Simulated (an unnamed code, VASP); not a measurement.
# Zr2BiN2: VASP beside the unnamed code

Contents of INCAR:

```
  PREC = Accurate
  ENCUT = 520
  EDIFF = 1E-6
  ISMEAR = 0
  SIGMA = 0.1
  LREAL = F
  LASPH = T
  NELM = 100
  ALGO = Normal
  ISIF = 2
  LWAVE = F
  LCHARG = F
  GGA = PE
  NBANDS = 60
```

Contents of KPOINTS:

```
regular mesh
0
Gamma
  4 4 2
```

POSCAR

```
Zr2BiN2
1.0
    4.1530123200      0.0000000000      0.0000000000
    0.0000000000      4.1530123200      0.0000000000
    0.0000000000      0.0000000000      8.1290168600
Zr Bi N
4 2 4
Direct
    0.2190060000      0.5000000000      0.0000000000
    0.7809940000      0.5000000000      0.0000000000
    0.5000000000      0.2190060000      0.5000000000
    0.5000000000      0.7809940000      0.5000000000
    0.0000000000      0.0000000000      0.7500000000
    0.0000000000      0.0000000000      0.2500000000
    0.5000000000      0.1843700000      0.0000000000
    0.5000000000      0.8156300000      0.0000000000
    0.8156300000      0.5000000000      0.5000000000
    0.1843700000      0.5000000000      0.5000000000
```

Input for the unnamed code:

```yaml
crystal:
  lattice:
    - [4.15301232, 0.0, 0.0]
    - [0.0, 4.15301232, 0.0]
    - [0.0, 0.0, 8.12901686]
  atoms:
    - { symbol: Zr, position: [0.219006, 0.5, 0.0] }
    - { symbol: Zr, position: [0.780994, 0.5, 0.0] }
    - { symbol: Zr, position: [0.5, 0.219006, 0.5] }
    - { symbol: Zr, position: [0.5, 0.780994, 0.5] }
    - { symbol: Bi, position: [0.0, 0.0, 0.75] }
    - { symbol: Bi, position: [0.0, 0.0, 0.25] }
    - { symbol: "N", position: [0.5, 0.18437, 0.0] }
    - { symbol: "N", position: [0.5, 0.81563, 0.0] }
    - { symbol: "N", position: [0.81563, 0.5, 0.5] }
    - { symbol: "N", position: [0.18437, 0.5, 0.5] }
basis:
  ecutwfc: 420
kpoints:
  mp_grid: { grid: [4, 4, 2] }
hamiltonian:
  xc: pbe
scf:
  occupations: { method: gaussian, width: 0.1 }
  lower_state_search: "off"
output:
  forces: true
  stress: true
  eigenvalues: true
```

Change from the starting cell: species swapped into the YbB2C2 type (P4_2/mmc, No. 131).

Alike in both runs: task single point; functional PBE; k mesh 4 × 4 × 2; occupations gaussian, width 0.1 eV; no spin polarisation.

|  | VASP | unnamed code |
| --- | --- | --- |
| version | VASP 6.6.1 | unnamed code |
| potentials or method | VASP PAW PBE potentials, release 64 (Zr_sv, Bi_d, N) | scalar-relativistic, plane waves, PAW |
| plane-wave cutoff (eV) | 520 | 420 |
| valence electrons in the cell | 98 | 98 |

```csv
,VASP,unnamed code,unnamed code less VASP
gap on the k mesh at the Fermi level (eV),none,none,-
rms of the force components (eV/Å),7.794,7.471,-0.3221
```

Atom by atom the forces differ by 0.378 eV/Å (rms over components). A gap of «none» marks a metal or a gap that the smearing closes.

Caveats: the k mesh is coarse (spacing up to 0.39 Å⁻¹), so the values aren't converged; spin-orbit coupling is left out, which moves the levels of the heavy elements; forces of over 1 eV/Å show positions far from the minimum, so gaps and moduli don't describe the material at rest.

Time and hardware:

- unnamed code: 5.3 s of wall time on 1 thread of an Intel Xeon Platinum 8488C (Sapphire Rapids), started by `dft run input.yaml --threads 1 --pin off --max-ram 2560MiB --backend cpu --events-out ev --progress --plain --runs-dir out`.

Each time is that of a single run on a shared host, so it is rough. A time includes anything else that the run computed. The unnamed code was a development build. These times show the scale of the cost.
